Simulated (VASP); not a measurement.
Calculation: LDA (Ceperley-Alder, Perdew-Zunger), VASP's LDA PAW potentials (set 64) (plane waves; VASP).

VASP input:

### INCAR
```
SYSTEM  =  SnS2
PREC  =  Normal; ENCUT  =  400; LREAL  =  F
LASPH  =  T
EDIFF  =  1E-5; NELM  =  100; NELMIN  =  4
ALGO  =  Fast; LMAXMIX  =  4
ISMEAR  =  0; SIGMA  =  0.05
IBRION  =  2; NSW  =  20; ISIF  =  2
EDIFFG  =  -0.03
LWAVE  =  F; LCHARG  =  F
```

### KPOINTS
```
Automatic mesh
0
Gamma
9 9 5
0 0 0
```

**POSCAR**
```
SnS2
1.0
  3.6329281166   0.0000000000   0.0000000000
 -1.8164640583   3.1462083114   0.0000000000
  0.0000000000   0.0000000000   5.7116573589
Sn S
1 2
Cart
  0.0000000000   0.0000000000   0.0000000000
 -0.0000018165   2.0974732563   1.4279143397
  1.8164658748   1.0487350551   4.2837430192
```

POTCAR, in this order: Sn_d S (LDA.64 set). Program: vasp_std.

The resulting files:

### OSZICAR
```
       N       E                     dE             d eps       ncg     rms          rms(c)
DAV:   1     0.181908739593E+03    0.18191E+03   -0.11167E+04  1711   0.157E+03
DAV:   2     0.361776110653E+01   -0.17829E+03   -0.17490E+03  1892   0.364E+02
DAV:   3    -0.150202199060E+02   -0.18638E+02   -0.18149E+02  2138   0.116E+02
DAV:   4    -0.155836336115E+02   -0.56341E+00   -0.56273E+00  2190   0.213E+01
DAV:   5    -0.155983643828E+02   -0.14731E-01   -0.14729E-01  2614   0.333E+00    0.914E+00
RMM:   6    -0.151047515553E+02    0.49361E+00   -0.76113E-01  1898   0.675E+00    0.601E+00
RMM:   7    -0.150684405234E+02    0.36311E-01   -0.55332E-01  1813   0.366E+00    0.204E+00
RMM:   8    -0.150546455015E+02    0.13795E-01   -0.73832E-02  1926   0.295E+00    0.198E-01
RMM:   9    -0.150548095496E+02   -0.16405E-03   -0.12364E-02  2174   0.104E+00    0.142E-01
RMM:  10    -0.150550216686E+02   -0.21212E-03   -0.30576E-03  2152   0.459E-01    0.134E-01
RMM:  11    -0.150549710037E+02    0.50665E-04   -0.56365E-04  2002   0.207E-01    0.771E-02
RMM:  12    -0.150549675499E+02    0.34539E-05   -0.18630E-04  1974   0.164E-01    0.609E-02
RMM:  13    -0.150549651658E+02    0.23841E-05   -0.63897E-05  1814   0.773E-02
   1 F= -.15054965E+02 E0= -.15054965E+02  d E =-.150550E+02
       N       E                     dE             d eps       ncg     rms          rms(c)
DAV:   1    -0.150647370472E+02   -0.97695E-02   -0.10523E+00  1903   0.473E+00    0.343E-01
RMM:   2    -0.150681235568E+02   -0.33865E-02   -0.41751E-02  1888   0.130E+00    0.122E-01
RMM:   3    -0.150689517306E+02   -0.82817E-03   -0.89119E-03  2005   0.627E-01    0.107E-01
RMM:   4    -0.150689735787E+02   -0.21848E-04   -0.12152E-03  1981   0.255E-01    0.872E-02
RMM:   5    -0.150689822334E+02   -0.86547E-05   -0.34616E-04  1668   0.114E-01    0.477E-02
RMM:   6    -0.150689670334E+02    0.15200E-04   -0.89719E-05  1696   0.650E-02    0.432E-02
RMM:   7    -0.150689710530E+02   -0.40195E-05   -0.35136E-05  1436   0.331E-02
   2 F= -.15068971E+02 E0= -.15068971E+02  d E =-.140059E-01
       N       E                     dE             d eps       ncg     rms          rms(c)
DAV:   1    -0.150701314204E+02   -0.11644E-02   -0.53734E-01  1811   0.337E+00    0.262E-01
RMM:   2    -0.150718357602E+02   -0.17043E-02   -0.21081E-02  1892   0.944E-01    0.944E-02
RMM:   3    -0.150722545147E+02   -0.41875E-03   -0.45091E-03  1936   0.454E-01    0.746E-02
RMM:   4    -0.150722710138E+02   -0.16499E-04   -0.65767E-04  1959   0.190E-01    0.598E-02
RMM:   5    -0.150722736584E+02   -0.26446E-05   -0.19012E-04  1652   0.845E-02    0.323E-02
RMM:   6    -0.150722649123E+02    0.87461E-05   -0.46893E-05  1597   0.486E-02
   3 F= -.15072265E+02 E0= -.15072265E+02  d E =-.172997E-01
```

**OUTCAR**
```
------------------------ aborting loop because EDIFF is reached ----------------------------------------
  FORCE on cell =-STRESS in cart. coord.  units (eV):
  Direction    XX          YY          ZZ          XY          YZ          ZX
  --------------------------------------------------------------------------------------
  Total       -0.0383594     -0.0383594      0.0023856      0.0000000      0.0000000     -0.0000000
  in kB       -0.9414032     -0.9414034      0.0585471      0.0000000      0.0000000     -0.0000000
  external PRESSURE =      -0.6080865 kB  Pullay stress =       0.0000000 kB
  volume of cell :       65.28
      direct lattice vectors                 reciprocal lattice vectors
     3.632928117  0.000000000  0.000000000     0.275260057  0.158921454  0.000000000
    -1.816464058  3.146208311  0.000000000     0.000000000  0.317842908  0.000000000
     0.000000000  0.000000000  5.711657359     0.000000000  0.000000000  0.175080530
  FREE ENERGIE OF THE ION-ELECTRON SYSTEM (eV)
  ---------------------------------------------------
  free  energy   TOTEN  =       -15.0722649123 eV

  energy  without entropy=      -15.0722649123  energy(sigma->0) =      -15.07226491

 reached required accuracy - stopping structural energy minimisation
```
(Selected blocks of OUTCAR.)

**CONTCAR**
```
SnS2
   1.00000000000000
     3.6329281166000000    0.0000000000000000    0.0000000000000000
    -1.8164640583000000    3.1462083114000001    0.0000000000000000
     0.0000000000000000    0.0000000000000000    5.7116573589000001
  Sn              S
     1     2
Direct
     0.0000000000000000    0.0000000000000000    0.0000000000000000
     0.3333330000000032    0.6666669999999968    0.2565595997450447
     0.6666669999999968    0.3333330000000032    0.7434404002549553
```

The compound is SnS2 in the 1T layered structure. This run relaxes the ions in a fixed cell. Symmetry was kept, so distortions that lower it aren't found.
